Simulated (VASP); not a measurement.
Sb (a7) is relaxed at rising pressure, each step from the one before. Symmetry holds the rhombohedral space group but not the A7 distortion, and other phases were not tried. The mesh follows the cell, and a change of mesh leaves a small step in the series.

Data:

```yaml
crystal:
  lattice:
    - [3.86518, -2.15043, -0.02774]
    - [3.86518, 2.15043, -0.02774]
    - [2.69414, 0.00000, 3.50803]
  atoms:
    - { symbol: Sb, position: [0.23604, 0.23604, 0.23604] }
    - { symbol: Sb, position: [0.76396, 0.76396, 0.76396] }
```

All values below come from LDA (Ceperley-Alder, Perdew-Zunger), VASP's LDA PAW potentials (set 64) (plane waves; VASP). Settings: 500 eV cut-off, 10×10×10 Γ-centred mesh, first-order Methfessel-Paxton smearing of 0.10 eV, potentials Sb.

Unless said otherwise, spin-orbit coupling is left out, though it shifts the bands of the heavy elements here.

| P (GPa) | V (Å³/atom) | H − H(0) (eV/atom) | space group | gap on the mesh (eV) | k-mesh |
|---|---|---|---|---|---|
| 0 | 29.32 | 0.000 | R-3m | 0.00 | 10×10×10 |
| 5 | 26.86 | 0.871 | R-3m | 0.00 | 11×11×11 |
| 10 | ? | ? | R-3m | 0.00 | 11×11×11 |
| 20 | ? | ? | R-3m | 0.00 | 11×11×11 |
| 30 | 21.96 | 4.594 | R-3m | 0.00 | 11×11×11 |
| 45 | 20.40 | 6.571 | R-3m | 0.00 | 12×12×12 |

Task: Fill in the missing entries.

Result: 
- 20, V (Å³/atom): 23.28
- 20, H − H(0) (eV/atom): 3.185
- 10, V (Å³/atom): 25.09
- 10, H − H(0) (eV/atom): 1.679

Pressures at which the relaxation failed are left out.

The series starts from Sb in the A7 structure. The internal coordinate rises from 0.236 at 0 GPa to 0.250 at 20 GPa and stays there: the short and long bonds of A7 have become equal, and the rows from 20 GPa on are a simple rhombohedral lattice.
